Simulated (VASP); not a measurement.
# Ga2SeS (P6_3mc) in VASP: notebook, part 3 of 3

VASP 6.6.1. The steps go on from the part before.

**5. Relaxation of cell and atoms, PBEsol+D3(BJ)**

Input file INCAR:

```
SYSTEM = Ga2SeS
PREC = Accurate ; ENCUT = 500
EDIFF = 1E-7 ; ISMEAR = 0
SIGMA = 0.1 ; LREAL = .FALSE.
LASPH = .TRUE. ; NELM = 120
ALGO = Normal ; ISIF = 3
LWAVE = .FALSE. ; LCHARG = .FALSE.
GGA = PS ; IVDW = 12
IBRION = 2 ; NSW = 100
EDIFFG = -0.05 ; GGA_COMPAT = .FALSE.
NELMIN = 4
```

Input file KPOINTS:

```
Automatic mesh
0
G
  6 6 2
  0 0 0
```

Input file POSCAR:

```
Ga2SeS
1.0
    3.6932981200      0.0000000000      0.0000000000
   -1.8466490600      3.1984900000      0.0000000000
    0.0000000000      0.0000000000     16.1783417000
Ga S Se
4 2 2
Direct
    0.3333333300      0.6666666700      0.1761417700
    0.6666666700      0.3333333300      0.6761417700
    0.6666666700      0.3333333300      0.8238582300
    0.3333333300      0.6666666700      0.3238582300
    0.3333333300      0.6666666700      0.6061295400
    0.6666666700      0.3333333300      0.1061295400
    0.6666666700      0.3333333300      0.3938704600
    0.3333333300      0.6666666700      0.8938704600
```

Potentials or basis: VASP PAW PBE potentials, release 64 (Ga_d, S, Se).

Run with:

```console
$ cat potpaw_PBE.64/Ga_d/POTCAR potpaw_PBE.64/S/POTCAR potpaw_PBE.64/Se/POTCAR > POTCAR
$ mpirun -np 1 vasp_std > vasp.out
```

OUTCAR:

```text
SYSTEM = Ga2SeS
   PREC = Accurate
   ENCUT = 500
   EDIFF = 1E-7
   ISMEAR = 0
   LREAL = .FALSE.
   LASPH = .TRUE.
   NELM = 120
   ISIF = 3
   GGA = PS
   IVDW = 12
   IBRION = 2
   NSW = 100
   EDIFFG = -0.05
   NELMIN = 4
 IVDW          = 12

 ion  position               nearest neighbor table
   1  0.333  0.667  0.176-   4 2.39   6 2.41   6 2.41   6 2.41
   2  0.667  0.333  0.676-   3 2.39   5 2.41   5 2.41   5 2.41
   3  0.667  0.333  0.824-   2 2.39   8 2.41   8 2.41   8 2.41
   4  0.333  0.667  0.324-   1 2.39   7 2.41   7 2.41   7 2.41
   5  0.333  0.667  0.606-   2 2.41   2 2.41   2 2.41
   6  0.667  0.333  0.106-   1 2.41   1 2.41   1 2.41
   7  0.667  0.333  0.394-   4 2.41   4 2.41   4 2.41
   8  0.333  0.667  0.894-   3 2.41   3 2.41   3 2.41

  LATTYP: Found a hexagonal cell.
 ALAT       =     3.6932981200
 C/A-ratio  =     4.3804591924

  Lattice vectors:

 A1 = (   3.6932981200,   0.0000000000,   0.0000000000)
 A2 = (  -1.8466490600,   3.1984900000,   0.0000000000)
 A3 = (   0.0000000000,   0.0000000000,  16.1783417000)

Analysis of symmetry for initial positions (statically):
=====================================================================
 Subroutine PRICEL returns:
 Original cell was already a primitive cell.

 Routine SETGRP: Setting up the symmetry group for a
 hexagonal supercell.

 Subroutine GETGRP returns: Found 12 space group operations
 (whereof  6 operations were pure point group operations)
 out of a pool of 24 trial point group operations.

The static configuration has the point symmetry C_3v.
 The point group associated with its full space group is C_6v.

Analysis of symmetry for dynamics (positions and initial velocities):
=====================================================================
 Subroutine PRICEL returns:
 Original cell was already a primitive cell.

 Routine SETGRP: Setting up the symmetry group for a
 hexagonal supercell.

 Subroutine GETGRP returns: Found 12 space group operations
 (whereof  6 operations were pure point group operations)
 out of a pool of 24 trial point group operations.

The dynamic configuration has the point symmetry C_3v.
 The point group associated with its full space group is C_6v.

 Subroutine INISYM returns: Found 12 space group operations
 (whereof  6 operations are pure point group operations),
 and found     1 'primitive' translations

----------------------------------------------------------------------------------------

                                     Primitive cell

  volume of cell :     191.1144

  direct lattice vectors                    reciprocal lattice vectors
     3.693298120  0.000000000  0.000000000     0.270760704  0.156323765  0.000000000
    -1.846649060  3.198490000  0.000000000     0.000000000  0.312647531  0.000000000
     0.000000000  0.000000000 16.178341700     0.000000000  0.000000000  0.061811032

  length of vectors
     3.693298120  3.693298124 16.178341700     0.312647531  0.312647531  0.061811032

  position of ions in fractional coordinates (direct lattice)
     0.333333330  0.666666670  0.176141770
     0.666666670  0.333333330  0.676141770
     0.666666670  0.333333330  0.823858230
     0.333333330  0.666666670  0.323858230
     0.333333330  0.666666670  0.606129540
     0.666666670  0.333333330  0.106129540
     0.666666670  0.333333330  0.393870460
     0.333333330  0.666666670  0.893870460

  ion indices of the primitive-cell ions
[... 29 lines left out ...]
     0.000000000  0.000000000  0.000000000

 Subroutine IBZKPT returns following result:
 ===========================================

 Found     14 irreducible k-points:

 Following reciprocal coordinates:
            Coordinates               Weight
  0.000000  0.000000  0.000000      1.000000
  0.166667 -0.000000  0.000000      6.000000
  0.333333 -0.000000  0.000000      6.000000
  0.500000  0.000000  0.000000      3.000000
  0.166667  0.166667  0.000000      6.000000
  0.333333  0.166667  0.000000     12.000000
  0.333333  0.333333  0.000000      2.000000
  0.000000  0.000000  0.500000      1.000000
  0.166667 -0.000000  0.500000      6.000000
  0.333333 -0.000000  0.500000      6.000000
  0.500000  0.000000  0.500000      3.000000
  0.166667  0.166667  0.500000      6.000000
  0.333333  0.166667  0.500000     12.000000
  0.333333  0.333333  0.500000      2.000000
   k-points           NKPTS =     14   k-points in BZ     NKDIM =     14   number of bands    NBANDS=     45
   number of dos      NEDOS =    301   number of ions     NIONS =      8
   total plane-waves  NPLWV =  94080
   dimension x,y,z NGX =    28 NGY =   28 NGZ =  120
   dimension x,y,z NGXF=    56 NGYF=   56 NGZF=  240
   ions per type =               4   2   2
   NGX,Y,Z   is equivalent  to a cutoff of  12.60, 12.60, 12.33 a.u.
   NGXF,Y,Z  is equivalent  to a cutoff of  25.21, 25.21, 24.66 a.u.
 SYSTEM =  Ga2SeS
   PREC   = accura    normal or accurate (medium, high low for compatibility)
   ISTART =      0    job   : 0-new  1-cont  2-samecut
   ICHARG =      2    charge: 1-file 2-atom 10-const
   ISPIN  =      1    spin polarized calculation?
   LNONCOLLINEAR =      F non collinear calculations
   LSORBIT =      F    spin-orbit coupling
   LASPH  =      T    aspherical Exc in radial PAW
   ENCUT  =  500.0 eV  36.75 Ry    6.06 a.u.   6.73  6.73 29.50*2*pi/ulx,y,z
   NELM   =    120;   NELMIN=  4; NELMDL= -5     # of ELM steps
   EDIFF  = 0.1E-06   stopping-criterion for ELM
   LREAL  =      F    real-space projection
   EDIFFG = -.5E-01   stopping-criterion for IOM
   NSW    =    100    number of steps for IOM
   IBRION =      2    ionic relax: 0-MD 1-quasi-New 2-CG
   NFREE  =      1    steps in history (QN), initial steepest desc. (CG)
   ISIF   =      3    stress and relaxation
   ISYM   =      2    0-nonsym 1-usesym 2-fastsym
   POTIM  = 0.5000    time-step for ionic-motion
   TEBEG  =    0.0;   TEEND  =   0.0 temperature during run
   PSTRESS=    0.0 pullay stress
   NELECT =      76.0000    total number of electrons
   NUPDOWN=      -1.0000    fix difference up-down
   EMIN   =  10.00;   EMAX   =-10.00  energy-range for DOS
   EFERMI =   0.00;   METHOD = LEGACY
   ISMEAR =     0;   SIGMA  =   0.10  broadening in eV -4-tet -1-fermi 0-gaus
   EFERMI_NEDOS =   21; number of points for ismear=-14 and -15
   IALGO  =     38    algorithm
   IMIX   =      4    mixing-type and parameters
     AMIX     =   0.40;   BMIX     =  1.00
     AMIX_MAG =   1.60;   BMIX_MAG =  1.00
  volume/ion in A,a.u.               =      23.89       161.21
  Fermi-wavevector in a.u.,A,eV,Ry     =   1.203875  2.274995 19.719144  1.449316
  Thomas-Fermi vector in A             =   2.339617
   LORBIT       =      0    0 simple, 1 ext, 2 COOP (PROOUT), +10 PAW based schemes
   GGA     = PS    functional components
   LHFCALC =     F    Hartree Fock is set to
   AEXX    =    0.0000 exact exchange contribution
   IVDW    =    12    specifies the selected vdW correction
   LEPSILON=     F    determine dielectric tensor
   LRPA    =     F    only Hartree local field effects (RPA)
 conjugate gradient relaxation of ions
 non-spin polarized calculation
 Gauss-broadening in eV      SIGMA  =   0.10
  energy-cutoff  :      500.00
  volume of cell :      191.11
 maximum number of plane-waves:      4895
 NGX is ok and might be reduce to    28
   NGX = 13   NGY = 13   NGZ = 59

--------------------------------------- Ionic step        1  -------------------------------------------

 number of electron      75.9999993 magnetization

 Free energy of the ion-electron system (eV)
  ---------------------------------------------------
  ext. energy  EPLUGINS =         0.00000000
  ---------------------------------------------------
  free energy    TOTEN  =       -34.47892834 eV

  energy without entropy =      -34.47892834  energy(sigma->0) =      -34.47892834

------------------------ aborting loop because EDIFF is reached ----------------------------------------

 Edisp (eV)   -1.95115

 E8    (eV) :    -1.2671
[... 123 lines left out ...]
  FREE ENERGIE OF THE ION-ELECTRON SYSTEM (eV)
  ---------------------------------------------------
  free  energy   TOTEN  =       -36.5851968894 eV

  energy  without entropy=      -36.5851968894  energy(sigma->0) =      -36.58519689

[... ionic steps 4 to 12 ...]

--------------------------------------- Ionic step       13  -------------------------------------------

 number of electron      75.9999983 magnetization

------------------------ aborting loop because EDIFF is reached ----------------------------------------
[... 87 lines left out ...]
--------------------------------------- Ionic step       15  -------------------------------------------

 number of electron      75.9999982 magnetization

 Free energy of the ion-electron system (eV)
  ---------------------------------------------------
  ext. energy  EPLUGINS =         0.00000000
  ---------------------------------------------------
  free energy    TOTEN  =       -34.53037186 eV

  energy without entropy =      -34.53037186  energy(sigma->0) =      -34.53037186

 E-fermi :   4.7088     XC(G=0):  -9.8916

 val. band max:        4.2398289759   @ k =   0.0000   0.0000   0.0000
 cond. band min:       5.2610994690   @ k =   0.5000   0.0000   0.0000
 fundamental gap:      1.0212704931
 Fermi energy:         4.7087697801

 k-point     1 :       0.0000    0.0000    0.0000
  band No.  band energies     occupation
      1     -11.0116      2.00000
      2     -11.0106      2.00000
      3     -10.9016      2.00000
      4     -10.9016      2.00000
      5     -10.9015      2.00000
      6     -10.9015      2.00000
[... 700 lines left out ...]
  FREE ENERGIE OF THE ION-ELECTRON SYSTEM (eV)
  ---------------------------------------------------
  free  energy   TOTEN  =       -36.6961726147 eV

  energy  without entropy=      -36.6961726147  energy(sigma->0) =      -36.69617261

 reached required accuracy - stopping structural energy minimisation
```

Wall time 49 min (1 thread of Intel Xeon 8259CL, shared host); peak memory 0.38 GiB.

Results:

- Free energy: -36.6962 eV
- Relaxed volume: 21.63 Å³/atom
- Relaxed cell: a = 3.620 Å, b = 3.620 Å, c = 15.249 Å, α = 90.00°, β = 90.00°, γ = 120.00°
- Space group after relaxing (to 0.1 Å): P6_3mc (No. 186)
- Energy gained by relaxing: 33.3 meV/atom
- Ionic steps: 15
- Pressure after relaxing: 0.0 GPa
- Largest force after relaxing: 0.040 eV/Å
- Band gap on the k mesh: 1.02 eV (least direct gap 1.24 eV)
- Dispersion energy per atom: -0.271 eV

Forces on the atoms (eV/Å):
```
Ga   0.000  0.000 -0.005
Ga   0.000  0.000 -0.005
Ga   0.000  0.000  0.013
Ga   0.000  0.000  0.013
S    0.000  0.000  0.031
S    0.000  0.000  0.031
Se   0.000  0.000 -0.040
Se   0.000  0.000 -0.040
```

The path:
| step | energy change (eV) | largest force (eV/Å) | pressure (GPa) | volume (Å³) |
| --- | --- | --- | --- | --- |
| 1 | 0.0000 | 1.0663 | -2.24 | 191.11 |
| 2 | -0.1523 | 0.6771 | 1.01 | 182.02 |
| 3 | -0.1551 | 0.6575 | 0.59 | 183.04 |
| 4 | -0.1915 | 0.2142 | -0.20 | 183.29 |
| 5 | -0.1915 | 0.2125 | -0.17 | 183.29 |
| 6 | -0.1986 | 0.1694 | -0.17 | 182.67 |
| 7 | -0.2157 | 0.1643 | -0.25 | 180.82 |
| 8 | -0.2294 | 0.4041 | -0.26 | 177.14 |
| 9 | -0.2333 | 0.3743 | -0.17 | 176.68 |
| 10 | -0.2429 | 0.2863 | 0.06 | 175.28 |
| 11 | -0.2516 | 0.1125 | 0.64 | 172.50 |
| 12 | -0.2589 | 0.0903 | 0.39 | 172.72 |
| 13 | -0.2654 | 0.0699 | -0.11 | 173.19 |
| 14 | -0.2654 | 0.0737 | -0.12 | 173.21 |
| 15 | -0.2661 | 0.0395 | 0.00 | 173.01 |

Final structure:
```yaml
crystal:
  lattice:
    - [3.61952, 0.00000, 0.00000]
    - [-1.80976, 3.13459, 0.00000]
    - [0.00000, 0.00000, 15.24864]
  atoms:
    - { symbol: Ga, position: [0.33333, 0.66667, 0.16808] }
    - { symbol: Ga, position: [0.66667, 0.33333, 0.66808] }
    - { symbol: Ga, position: [0.66667, 0.33333, 0.82653] }
    - { symbol: Ga, position: [0.33333, 0.66667, 0.32653] }
    - { symbol: S, position: [0.33333, 0.66667, 0.59878] }
    - { symbol: S, position: [0.66667, 0.33333, 0.09878] }
    - { symbol: Se, position: [0.66667, 0.33333, 0.40661] }
    - { symbol: Se, position: [0.33333, 0.66667, 0.90661] }
```

Levels at points of the mesh, in eV from the valence-band top:
| k point | band 35 | band 36 | band 37 | band 38 | band 39 | band 40 | band 41 | band 42 |
| --- | --- | --- | --- | --- | --- | --- | --- | --- |
| (0.00, 0.00, 0.00) | -0.92 | -0.89 | -0.89 | 0.00 | 1.24 | 2.10 | 2.58 | 2.90 |
| (0.50, 0.00, 0.00) | -2.48 | -2.40 | -2.31 | -1.89 | 1.02 | 1.28 | 1.73 | 2.21 |
| (0.00, 0.00, 0.50) | -0.90 | -0.90 | -0.90 | -0.90 | 1.82 | 1.82 | 2.71 | 2.71 |
| (0.50, 0.00, 0.50) | -2.35 | -2.35 | -2.27 | -2.27 | 1.34 | 1.34 | 1.75 | 1.75 |

Caveat: the PAW data sets were made with another functional, which shifts forces and pressure a little; the relaxation stopped at a loose force limit of 0.05 eV/Å, so its end isn't a converged minimum. A k mesh can miss the band edges.

**6. Summary**

| task | cell | k mesh | smearing | gap on the mesh (eV) | pressure (GPa) | largest force (eV/Å) |
| --- | --- | --- | --- | --- | --- | --- |
| single point | a = 3.693, b = 3.693, c = 16.178 Å, angles 90.0, 90.0, 120.0°, 8 atoms, atomic positions A | 6 × 6 × 1 | gaussian 0.1 eV | 1.36 | -2.2 | 1.06 |
| single point | a = 3.624, b = 3.624, c = 15.256 Å, angles 90.0, 90.0, 120.0°, 8 atoms, atomic positions B | 6 × 6 × 2 | gaussian 0.1 eV | 1.02 | 0.0 | 0.02 |
| single point | a = 3.621, b = 3.621, c = 15.275 Å, angles 90.0, 90.0, 120.0°, 8 atoms, atomic positions C | 9 × 9 × 2 | gaussian 0.02 eV | 1.08 | 0.0 | 0.03 |
| relaxation of cell and atoms | relaxed from a = 3.693, b = 3.693, c = 16.178 Å, angles 90.0, 90.0, 120.0°, 8 atoms, atomic positions A | 6 × 6 × 2 | gaussian 0.1 eV | 1.02 | 0.0 | 0.04 |

Alike in all rows: level PBEsol+D3(BJ); potentials or basis VASP PAW PBE potentials, release 64 (Ga_d, S, Se); no spin polarisation; cutoff (eV) 500.

Caveats: the PAW data sets were made with another functional, which shifts forces and pressure a little; the relaxation stopped at a loose force limit of 0.05 eV/Å, so its end isn't a converged minimum (at least some runs).

Total energies depend on the potentials used, so only differences within one code and one set of settings carry meaning.
